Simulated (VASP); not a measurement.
# LiLuS2 (CuAu-ordered zincblende type (invented)) (P-4m2) in VASP: notebook

LiLuS2 (CuAu-ordered zincblende type (invented)) is run at these levels: PBEsol; tasks: single point, relaxation of the atoms.

All numbers are computed with VASP 6.6.1; they aren't measurements. Logs are shortened: lines on timing, memory, paths and dates and some standing lists are left out, and cuts for length are marked.

### Step 1. The cell of the first run

It takes space group P-4m2 (No. 115, tetragonal). The conventional cell has a = 4.158 Å, b = 4.158 Å, c = 5.499 Å, α = 90.00°, β = 90.00°, γ = 90.00°. Within 3.2 Å of Li (site symmetry -4m2) lie 4 S at 2.46 Å. Lu (site symmetry -4m2) has 4 S at 2.53 Å within 3.3 Å. Within 3.2 Å of S (site symmetry 2mm) lie 2 Li at 2.46 Å and 2 Lu at 2.53 Å.

### Step 2. Single point, PBEsol (strain zz of +0.005, then relaxed in part)

Input file INCAR:

```
PREC = Accurate ; ENCUT = 520
EDIFF = 1E-6 ; ISMEAR = 0
SIGMA = 0.01 ; LREAL = F
LASPH = T ; NELM = 80
ALGO = Normal ; ISIF = 2
LWAVE = F ; LCHARG = F
GGA = PS ; NBANDS = 28
```

Input file KPOINTS:

```
regular mesh
0
Gamma
  4 4 4
```

Input file POSCAR:

```
LiLuS2
1.0
    4.1582338794      0.0000000000      0.0000000000
    0.0000000000      4.1582338794      0.0000000000
    0.0000000000      0.0000000000      5.4991496852
Li Lu S
1 1 2
Direct
    0.0000000000      0.0000000000      0.0000000000
    0.5000000000      0.5000000000      0.5000000000
    0.0000000000      0.5000000000      0.2379317477
    0.5000000000      0.0000000000      0.7620682523
```

Potentials or basis: VASP PAW PBE potentials, release 64 (Li_sv, Lu, S).

Launch:

```sh
$ cat potpaw_PBE.64/Li_sv/POTCAR potpaw_PBE.64/Lu/POTCAR potpaw_PBE.64/S/POTCAR > POTCAR
$ mpirun -np 1 vasp_std > vasp.out
```

OUTCAR:

```text
PREC = Accurate
   ENCUT = 520
   EDIFF = 1E-6
   ISMEAR = 0
   LREAL = F
   LASPH = T
   NELM = 80
   ISIF = 2
   GGA = PS

 ion  position               nearest neighbor table
   1  0.000  0.000  0.000-   3 2.46   4 2.46   3 2.46   4 2.46
   2  0.500  0.500  0.500-   3 2.53   4 2.53   4 2.53   3 2.53
   3  0.000  0.500  0.238-   1 2.46   1 2.46   2 2.53   2 2.53
   4  0.500  0.000  0.762-   1 2.46   1 2.46   2 2.53   2 2.53

  LATTYP: Found a simple tetragonal cell.
 ALAT       =     4.1582338794
 C/A-ratio  =     1.3224724353

  Lattice vectors:

 A1 = (   4.1582338794,   0.0000000000,   0.0000000000)
 A2 = (   0.0000000000,   4.1582338794,   0.0000000000)
 A3 = (   0.0000000000,   0.0000000000,   5.4991496852)

Analysis of symmetry for initial positions (statically):
=====================================================================
 Subroutine PRICEL returns:
 Original cell was already a primitive cell.

 Routine SETGRP: Setting up the symmetry group for a
 simple tetragonal supercell.

 Subroutine GETGRP returns: Found  8 space group operations
 (whereof  8 operations were pure point group operations)
 out of a pool of 16 trial point group operations.

The static configuration has the point symmetry D_2d.

Analysis of symmetry for dynamics (positions and initial velocities):
=====================================================================
 Subroutine PRICEL returns:
 Original cell was already a primitive cell.

 Routine SETGRP: Setting up the symmetry group for a
 simple tetragonal supercell.

 Subroutine GETGRP returns: Found  8 space group operations
 (whereof  8 operations were pure point group operations)
 out of a pool of 16 trial point group operations.

The dynamic configuration has the point symmetry D_2d.

 Subroutine INISYM returns: Found  8 space group operations
 (whereof  8 operations are pure point group operations),
 and found     1 'primitive' translations

----------------------------------------------------------------------------------------

                                     Primitive cell

  volume of cell :      95.0853

  direct lattice vectors                    reciprocal lattice vectors
     4.158233879  0.000000000  0.000000000     0.240486714  0.000000000  0.000000000
     0.000000000  4.158233879  0.000000000     0.000000000  0.240486714  0.000000000
     0.000000000  0.000000000  5.499149685     0.000000000  0.000000000  0.181846296

  length of vectors
     4.158233879  4.158233879  5.499149685     0.240486714  0.240486714  0.181846296

  position of ions in fractional coordinates (direct lattice)
     0.000000000  0.000000000  0.000000000
     0.500000000  0.500000000  0.500000000
     0.000000000  0.500000000  0.237931748
     0.500000000  0.000000000  0.762068252

  ion indices of the primitive-cell ions
   primitive index   ion index
                 1           1
                 2           2
                 3           3
                 4           4

----------------------------------------------------------------------------------------

 KPOINTS: regular mesh

Automatic generation of k-mesh.
 Grid dimensions read from file:
 generate k-points for:    4    4    4

 Generating k-lattice:

  Cartesian coordinates                     Fractional coordinates (reciprocal lattice)
     0.060121678  0.000000000  0.000000000     0.250000000  0.000000000  0.000000000
     0.000000000  0.060121678  0.000000000     0.000000000  0.250000000  0.000000000
     0.000000000  0.000000000  0.045461574     0.000000000  0.000000000  0.250000000

  Length of vectors
     0.060121678  0.060121678  0.045461574

  Shift w.r.t. Gamma in fractional coordinates (k-lattice)
     0.000000000  0.000000000  0.000000000

 Subroutine IBZKPT returns following result:
 ===========================================

 Found     18 irreducible k-points:

 Following reciprocal coordinates:
            Coordinates               Weight
  0.000000  0.000000  0.000000      1.000000
  0.250000  0.000000  0.000000      4.000000
  0.500000  0.000000  0.000000      2.000000
  0.250000  0.250000  0.000000      4.000000
  0.500000  0.250000  0.000000      4.000000
  0.500000  0.500000  0.000000      1.000000
[... 10 lines left out ...]
  0.500000  0.250000  0.500000      4.000000
  0.500000  0.500000  0.500000      1.000000
   k-points           NKPTS =     18   k-points in BZ     NKDIM =     18   number of bands    NBANDS=     28
   number of dos      NEDOS =    301   number of ions     NIONS =      4
   total plane-waves  NPLWV =  43008
   dimension x,y,z NGX =    32 NGY =   32 NGZ =   42
   dimension x,y,z NGXF=    64 NGYF=   64 NGZF=   84
   ions per type =               1   1   2
   NGX,Y,Z   is equivalent  to a cutoff of  12.79, 12.79, 12.70 a.u.
   NGXF,Y,Z  is equivalent  to a cutoff of  25.59, 25.59, 25.39 a.u.
 SYSTEM =  unknown system
   PREC   = accura    normal or accurate (medium, high low for compatibility)
   ISTART =      0    job   : 0-new  1-cont  2-samecut
   ICHARG =      2    charge: 1-file 2-atom 10-const
   ISPIN  =      1    spin polarized calculation?
   LNONCOLLINEAR =      F non collinear calculations
   LSORBIT =      F    spin-orbit coupling
   LASPH  =      T    aspherical Exc in radial PAW
   ENCUT  =  520.0 eV  38.22 Ry    6.18 a.u.   7.73  7.73 10.22*2*pi/ulx,y,z
   NELM   =     80;   NELMIN=  2; NELMDL= -5     # of ELM steps
   EDIFF  = 0.1E-05   stopping-criterion for ELM
   LREAL  =      F    real-space projection
   EDIFFG = 0.1E-04   stopping-criterion for IOM
   NSW    =      0    number of steps for IOM
   IBRION =     -1    ionic relax: 0-MD 1-quasi-New 2-CG
   NFREE  =      0    steps in history (QN), initial steepest desc. (CG)
   ISIF   =      2    stress and relaxation
   ISYM   =      2    0-nonsym 1-usesym 2-fastsym
   POTIM  = 0.5000    time-step for ionic-motion
   TEBEG  =    0.0;   TEEND  =   0.0 temperature during run
   PSTRESS=    0.0 pullay stress
   NELECT =      40.0000    total number of electrons
   NUPDOWN=      -1.0000    fix difference up-down
   EMIN   =  10.00;   EMAX   =-10.00  energy-range for DOS
   EFERMI =   0.00;   METHOD = LEGACY
   ISMEAR =     0;   SIGMA  =   0.01  broadening in eV -4-tet -1-fermi 0-gaus
   EFERMI_NEDOS =   21; number of points for ismear=-14 and -15
   IALGO  =     38    algorithm
   IMIX   =      4    mixing-type and parameters
     AMIX     =   0.40;   BMIX     =  1.00
     AMIX_MAG =   1.60;   BMIX_MAG =  1.00
  volume/ion in A,a.u.               =      23.77       160.42
  Fermi-wavevector in a.u.,A,eV,Ry     =   1.226659  2.318049 20.472568  1.504691
  Thomas-Fermi vector in A             =   2.361651
   LORBIT       =      0    0 simple, 1 ext, 2 COOP (PROOUT), +10 PAW based schemes
   GGA     = PS    functional components
   LHFCALC =     F    Hartree Fock is set to
   AEXX    =    0.0000 exact exchange contribution
   IVDW    =     0    specifies the selected vdW correction
   LEPSILON=     F    determine dielectric tensor
   LRPA    =     F    only Hartree local field effects (RPA)
 non-spin polarized calculation
 Gauss-broadening in eV      SIGMA  =   0.01
  energy-cutoff  :      520.00
  volume of cell :       95.09
 maximum number of plane-waves:      2588
 NGX is ok and might be reduce to    32
   NGX = 15   NGY = 15   NGZ = 21

 number of electron      39.9999984 magnetization

 Free energy of the ion-electron system (eV)
  ---------------------------------------------------
  ext. energy  EPLUGINS =         0.00000000
  ---------------------------------------------------
  free energy    TOTEN  =       -22.11737925 eV

  energy without entropy =      -22.11737925  energy(sigma->0) =      -22.11737925

 E-fermi :   0.4979     XC(G=0):  -8.9068

 val. band max:        0.3918138504   @ k =   0.0000   0.0000   0.5000
 cond. band min:       3.5764130904   @ k =   0.5000   0.5000   0.0000
 fundamental gap:      3.1845992400
 Fermi energy:         0.4978566215

 k-point     1 :       0.0000    0.0000    0.0000
  band No.  band energies     occupation
      1     -53.9857      2.00000
      2     -42.6638      2.00000
      3     -24.7624      2.00000
      4     -24.6771      2.00000
      5     -24.6771      2.00000
      6     -10.5303      2.00000
[... 20 lines left out ...]
     27       9.2359      0.00000
     28       9.5199      0.00000

 k-point     2 :       0.2500    0.0000    0.0000
  band No.  band energies     occupation
      1     -53.9853      2.00000
      2     -42.6637      2.00000
      3     -24.7583      2.00000
      4     -24.7083      2.00000
      5     -24.6754      2.00000
      6     -10.3319      2.00000
[... 20 lines left out ...]
     27       8.5667      0.00000
     28       8.9097      0.00000

 k-point     3 :       0.5000    0.0000    0.0000
  band No.  band energies     occupation
      1     -53.9849      2.00000
      2     -42.6636      2.00000
      3     -24.7520      2.00000
      4     -24.7415      2.00000
      5     -24.6736      2.00000
      6     -10.0315      2.00000
[... 20 lines left out ...]
     27       8.0118      0.00000
     28       9.3138      0.00000

 k-point     4 :       0.2500    0.2500    0.0000
  band No.  band energies     occupation
      1     -53.9849      2.00000
      2     -42.6636      2.00000
      3     -24.7543      2.00000
      4     -24.7078      2.00000
      5     -24.7049      2.00000
      6     -10.1556      2.00000
[... 392 lines left out ...]
     27       8.5784      0.00000
     28       9.1941      0.00000

 k-point    17 :       0.5000    0.2500    0.5000
  band No.  band energies     occupation
      1     -53.9845      2.00000
      2     -42.6635      2.00000
      3     -24.7491      2.00000
      4     -24.7392      2.00000
      5     -24.7042      2.00000
      6      -9.8755      2.00000
[... 20 lines left out ...]
     27       8.5560      0.00000
     28       9.5917      0.00000

 k-point    18 :       0.5000    0.5000    0.5000
  band No.  band energies     occupation
      1     -53.9841      2.00000
      2     -42.6633      2.00000
      3     -24.7426      2.00000
      4     -24.7370      2.00000
      5     -24.7370      2.00000
      6      -9.7580      2.00000
[... 20 lines left out ...]
     27       9.0156      0.00000
     28      10.4474      0.00000

------------------------ aborting loop because EDIFF is reached ----------------------------------------

  FORCE on cell =-STRESS in cart. coord.  units (eV):
  Direction    XX          YY          ZZ          XY          YZ          ZX
  --------------------------------------------------------------------------------------
  -------------------------------------------------------------------------------------
  Total       -0.0010580     -0.0010580     -0.0148252      0.0000000      0.0000000     -0.0000000
  in kB       -0.0178267     -0.0178267     -0.2498033      0.0000000      0.0000000     -0.0000000
  external PRESSURE =      -0.0951522 kB  Pullay stress =       0.0000000 kB

 VOLUME and BASIS-vectors are now :
 -----------------------------------------------------------------------------
  energy-cutoff  :      520.00
  volume of cell :       95.09
      direct lattice vectors                 reciprocal lattice vectors
     4.158233879  0.000000000  0.000000000     0.240486714  0.000000000  0.000000000
     0.000000000  4.158233879  0.000000000     0.000000000  0.240486714  0.000000000
     0.000000000  0.000000000  5.499149685     0.000000000  0.000000000  0.181846296

 POSITION                                       TOTAL-FORCE (eV/Angst)
 -----------------------------------------------------------------------------------
      0.00000      0.00000      0.00000         0.000000      0.000000      0.000000
      2.07912      2.07912      2.74957         0.000000     -0.000000      0.000000
      0.00000      2.07912      1.30842        -0.000000      0.000000     -0.029887
      2.07912      0.00000      4.19073         0.000000      0.000000      0.029887
 -----------------------------------------------------------------------------------
    total drift:                                0.000000      0.000000     -0.000000

  FREE ENERGIE OF THE ION-ELECTRON SYSTEM (eV)
  ---------------------------------------------------
  free  energy   TOTEN  =       -22.1173792456 eV

  energy  without entropy=      -22.1173792456  energy(sigma->0) =      -22.11737925
```

It took 43 s on 1 thread of Intel Xeon Platinum 8488C (Sapphire Rapids), shared host; peak memory 0.23 GiB.

What came out:

```yaml
Free_energy: -22.1174 eV
Largest_force: 0.030 eV/Å
Band_gap_on_the_k_mesh: 3.18 eV (least direct gap 3.59 eV)
```

Forces on the atoms (eV/Å):
```
Li   0.000  0.000  0.000
Lu   0.000  0.000  0.000
S    0.000  0.000 -0.030
S    0.000  0.000  0.030
```

Caveat: the cell differs from its parent crystal (strain zz of +0.005, then relaxed in part); the cutoff is under 1.25 times the usual one of these potentials, so pressure, stress and relaxed cells hold a basis-set (Pulay) error; the PAW data sets were made with another functional, which shifts forces and pressure a little; spin-orbit coupling is left out, which moves the levels of the heavy elements.

### Step 3. Single point, PBEsol

This run uses another cell than the first one, of 23.65 Å³/atom.

Input file INCAR:

```
  PREC = Accurate
  ENCUT = 520
  EDIFF = 1E-6
  ISMEAR = 0
  SIGMA = 0.01
  LREAL = False
  LASPH = True
  NELM = 80
  ALGO = Normal
  ISIF = 2
  LWAVE = False
  LCHARG = False
  GGA = PS
  NBANDS = 28
```

Input file KPOINTS:

```
Automatic mesh
0
Gamma
  6 6 4
```

Input file POSCAR:

```
LiLuS2
1.0
    4.1582338794      0.0000000000      0.0000000000
    0.0000000000      4.1582338794      0.0000000000
    0.0000000000      0.0000000000      5.4717907315
Li Lu S
1 1 2
Direct
    0.0000000000      0.0000000000      0.0000000000
    0.5000000000      0.5000000000      0.5000000000
    0.0000000000      0.5000000000      0.2371314597
    0.5000000000      0.0000000000      0.7628685403
```

Potentials or basis: VASP PAW PBE potentials, release 64 (Li_sv, Lu, S).

Launch:

```sh
$ cat potpaw_PBE.64/Li_sv/POTCAR potpaw_PBE.64/Lu/POTCAR potpaw_PBE.64/S/POTCAR > POTCAR
$ mpirun -np 1 vasp_std > vasp.out
```

Run time: 59 s. Hardware: 1 thread of Intel Xeon Platinum 8488C (Sapphire Rapids), shared host; peak memory 0.25 GiB.

The run converged. Its results:

```
Free energy            : -22.1188 eV
Largest force          : 0.030 eV/Å
Band gap on the k mesh : 3.18 eV (least direct gap 3.52 eV)
```

Forces on the atoms (eV/Å):
```
Li   0.000  0.000  0.000
Lu   0.000  0.000  0.000
S    0.000  0.000 -0.030
S    0.000  0.000  0.030
```

Levels at points of the mesh, in eV from the valence-band top:
| k point | band 17 | band 18 | band 19 | band 20 | band 21 | band 22 | band 23 | band 24 |
| --- | --- | --- | --- | --- | --- | --- | --- | --- |
| (0.00, 0.00, 0.00) | -1.02 | -0.58 | -0.34 | -0.34 | 3.63 | 3.77 | 4.47 | 5.11 |
| (0.50, 0.00, 0.00) | -1.30 | -0.87 | -0.51 | -0.42 | 4.66 | 4.87 | 5.10 | 5.24 |
| (0.50, 0.50, 0.00) | -0.56 | -0.56 | -0.51 | -0.41 | 3.18 | 3.18 | 4.76 | 4.92 |
| (0.00, 0.00, 0.50) | -1.29 | -1.29 | -0.01 | -0.01 | 3.96 | 5.16 | 5.43 | 5.58 |
| (0.50, 0.00, 0.50) | -0.94 | -0.72 | -0.35 | 0.00 | 4.64 | 4.91 | 5.13 | 5.68 |
| (0.50, 0.50, 0.50) | -1.37 | -1.01 | -0.71 | -0.71 | 3.73 | 3.73 | 5.16 | 5.51 |

Caveat: the cutoff is under 1.25 times the usual one of these potentials, so pressure, stress and relaxed cells hold a basis-set (Pulay) error; the PAW data sets were made with another functional, which shifts forces and pressure a little; spin-orbit coupling is left out, which moves the levels of the heavy elements. A k mesh can miss the band edges.

### Step 4. Relaxation of the atoms, PBEsol (strain zz of +0.005)

Input file INCAR:

```
  PREC = Accurate
  ENCUT = 520
  EDIFF = 1E-7
  ISMEAR = 0
  SIGMA = 0.01
  LREAL = F
  LASPH = T
  NELM = 60
  ALGO = Normal
  ISIF = 2
  LWAVE = F
  LCHARG = F
  GGA = PS
  IBRION = 2
  NSW = 50
  EDIFFG = -0.002
```

Input file KPOINTS:

```
regular mesh
0
Gamma
  4 4 4
```

Changes to POSCAR since step 3:

```diff
@@ -4,3 +4,3 @@
     0.0000000000      4.1582338794      0.0000000000
-    0.0000000000      0.0000000000      5.4717907315
+    0.0000000000      0.0000000000      5.4991496852
 Li Lu S
```

Launch:

```sh
$ cat potpaw_PBE.64/Li_sv/POTCAR potpaw_PBE.64/Lu/POTCAR potpaw_PBE.64/S/POTCAR > POTCAR
$ mpirun -np 1 vasp_std > vasp.out
```

It took 73 s on 1 thread of Intel Xeon Platinum 8488C (Sapphire Rapids), shared host; peak memory 0.23 GiB.

Results (log left out):

* Free energy: -22.1175 eV
* Energy gained by relaxing: 0.0 meV/atom
* Ionic steps: 3
* Band gap on the k mesh: 3.19 eV (least direct gap 3.60 eV)

Final structure:
```
Li Lu S
1.0
     4.15823    0.00000    0.00000
     0.00000    4.15823    0.00000
     0.00000    0.00000    5.49915
Li Lu S
1 1 2
Direct
  0.00000 0.00000 0.00000
  0.50000 0.50000 0.50000
  0.00000 0.50000 0.23730
  0.50000 0.00000 0.76270
```

Levels at points of the mesh, in eV from the valence-band top:
```tsv
k point	band 18	band 19	band 20	band 21	band 22	band 23
(0.00, 0.00, 0.00)	-0.58	-0.33	-0.33	3.63	3.76	4.46
(0.50, 0.00, 0.00)	-0.86	-0.51	-0.40	4.65	4.88	5.10
(0.50, 0.50, 0.00)	-0.56	-0.50	-0.41	3.19	3.19	4.74
(0.00, 0.00, 0.50)	-1.27	0.00	0.00	3.96	5.17	5.39
(0.50, 0.00, 0.50)	-0.71	-0.33	-0.01	4.65	4.91	5.12
(0.50, 0.50, 0.50)	-1.00	-0.70	-0.70	3.72	3.72	5.17
```

Caveat: the cell differs from its parent crystal (strain zz of +0.005); the cutoff is under 1.25 times the usual one of these potentials, so pressure, stress and relaxed cells hold a basis-set (Pulay) error; the PAW data sets were made with another functional, which shifts forces and pressure a little; spin-orbit coupling is left out, which moves the levels of the heavy elements. A k mesh can miss the band edges.

### Step 5. Overview

```csv
task,cell,k mesh,gap on the mesh (eV),largest force (eV/Å)
single point,"a = 4.158, b = 4.158, c = 5.499 Å, 4 atoms",4 × 4 × 4,3.18,0.03
single point,"a = 4.158, b = 4.158, c = 5.472 Å, 4 atoms",6 × 6 × 4,3.18,0.03
relaxation of the atoms,"atoms relaxed from a = 4.158, b = 4.158, c = 5.499 Å, 4 atoms",4 × 4 × 4,3.19,-
```

Alike in all rows: level PBEsol; potentials or basis VASP PAW PBE potentials, release 64 (Li_sv, Lu, S); no spin polarisation; cutoff (eV) 520; smearing gaussian 0.01 eV.

Caveats: the cutoff is under 1.25 times the usual one of these potentials, so pressure, stress and relaxed cells hold a basis-set (Pulay) error; the PAW data sets were made with another functional, which shifts forces and pressure a little; spin-orbit coupling is left out, which moves the levels of the heavy elements.

Total energies depend on the potentials used, so only differences within one code and one set of settings carry meaning.
